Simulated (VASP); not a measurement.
SnTe (relaxed from the rock salt structure, space group Fm-3m) is relaxed at rising pressure, each step from the one before. Symmetry mostly holds the structure type, and other phases were not tried. The mesh follows the cell, and a change of mesh leaves a small step in the series.

Here is the system:

```xyz
2
Lattice="0.0000 3.1425 3.1425 3.1425 0.0000 3.1425 3.1425 3.1425 0.0000" Properties=species:S:1:pos:R:3 pbc="T T T"
Sn     0.0000     0.0000     0.0000
Te     3.1425     3.1425     3.1425
```

Calculation: PBEsol GGA, VASP's PBE PAW potentials (set 64) (plane waves; VASP). Numerical set-up: 500 eV cut-off, 7×7×7 Γ-centred mesh, Gaussian smearing of 0.050 eV (from 20 GPa on, first-order Methfessel–Paxton smearing of 0.1 eV), potentials Sn_d Te.

| P (GPa) | V (Å³/atom) | H − H(0) (eV/atom) | space group | k-mesh |
|---|---|---|---|---|
| 0 | 31.03 | 0.000 | Fm-3m | 7×7×7 |
| 5 | … | … | Fm-3m | 8×8×8 |
| 10 | 26.74 | 1.793 | Fm-3m | 8×8×8 |
| 20 | 24.26 | 3.378 | Fm-3m | 11×11×11 |
| 30 | … | … | Fm-3m | 11×11×11 |
| 45 | 20.87 | 6.873 | Fm-3m | 11×11×11 |

Task: Fill in the missing entries.

Result: 
- 30, V (Å³/atom): 22.61
- 30, H − H(0) (eV/atom): 4.841
- 5, V (Å³/atom): 28.46
- 5, H − H(0) (eV/atom): 0.931

Pressures at which the relaxation failed are left out.

The structure was generated: SnTe was put into the rock salt type (Fm-3m), its known phase at room temperature and ambient pressure. Under pressure, real SnTe leaves this type, so the compressed rows follow rock salt beyond its range of stability.
